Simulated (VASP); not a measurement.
Method: PBE GGA, VASP's PBE PAW potentials (set 64) (plane waves; VASP).

A VASP calculation is set up with these files.

INCAR:
```
LWAVE = .FALSE.
BMIX = 0.0001
ISIF = 2
LMAXMIX = 6
LREAL = .FALSE.   # projection in real space or not
ISMEAR = 1   # Methfessel-Paxton
SYSTEM = Eu
ALGO = Normal   # blocked Davidson
IMIX = 4
AMIX = 0.2
LASPH = .TRUE.   # aspherical one-centre terms
NELM = 100   # most electronic steps
PREC = Accurate
EDIFF = 1E-6   # SCF stop (eV)
GGA = PE
LCHARG = .FALSE.
ENCUT = 400   # plane-wave cut-off (eV)
SIGMA = 0.1   # width (eV)
```

**KPOINTS**
```
Automatic
0
Gamma
10 10 10
```

POSCAR:
```
Eu
1
   -2.3038480000     2.3327270000     2.2377590000
    2.3038480000    -2.3327270000     2.2377590000
    2.3038480000     2.3327270000    -2.2377590000
Eu
1
Direct
  0.0000000000   0.0000000000   0.0000000000
```

POTCAR, in this order: Eu_2 (PBE.64 set). Program: vasp_std.

### Question
What will the output report for the number of irreducible k-points (NKPTS), number of bands (NBANDS), largest plane-wave count, number of space-group operations, FFT grid (NGX, NGY, NGZ)?

### Answer

```json
{
  "number of irreducible k-points (NKPTS)": "171",
  "number of bands (NBANDS)": "8",
  "largest_plane_wave_count": "900",
  "number_of_space_group_operations": "8",
  "FFT grid (NGX, NGY, NGZ)": "28 × 28 × 28"
}
```

The crystal is bcc Eu with its lattice strained to body-centred orthorhombic (Immm), which lowers the symmetry. The cell was not relaxed at this level. The run is one of a series of settings (AMIX = 0.2, BMIX = 0.0001, IMIX = 4 against the base run), some of them coarse on purpose. The 4f electrons are frozen in the core of the lanthanide potential, so the 4f levels and their magnetism are missing.
